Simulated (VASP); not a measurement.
```
Lu
1.0
    1.75263    -2.96778     0.00000
    1.75263     2.96778     0.00000
    0.00000     0.00000     5.64436
Lu
2
Direct
  0.33333   0.66667   0.25000
  0.68571   0.35237   0.75000
```

The base run (VASP): PBE GGA, plane waves, VASP's PBE PAW potentials (set 64). Numerical set-up: 400 eV cut-off, 11×11×6 Γ-centred mesh, first-order Methfessel-Paxton smearing of 0.10 eV, potentials Lu_3, PREC = Accurate, LREAL = .FALSE., LASPH = .TRUE., ADDGRID not set.

One setting is varied; ΔE counts from the base run. The base run took about 60 core-seconds. The timings are rough (shared machines, no repeats); factors under 2 mean little.

Pressures at a finite cut-off, here 400 eV, hold a Pulay part, which wasn't tested here.

```csv
setting,cost over the base run,electronic steps,ΔE (meV/atom),pressure (GPa)
PREC = Normal,within a factor of 2,11,0.0,0.16
PREC = Low,within a factor of 2,11,-0.3,0.18
PREC = Single,within a factor of 2,11,0.0,0.17
base run,reference,11,0.0,0.16
LASPH = .FALSE.,within a factor of 2,11,0.0,0.16
ADDGRID = .TRUE.,within a factor of 2,11,0.0,0.16
LREAL = Auto,(withheld),11,(withheld),0.16
```

Task: Fill in the missing entries.

Result: 
- LREAL = Auto, cost over the base run: about 2 times
- LREAL = Auto, ΔE (meV/atom): -0.2

Left out are runs that failed, have no time on record or changed the cell.

The compound is Lu in the hcp structure. The cell was not relaxed at this level, it is distorted from the ideal structure.
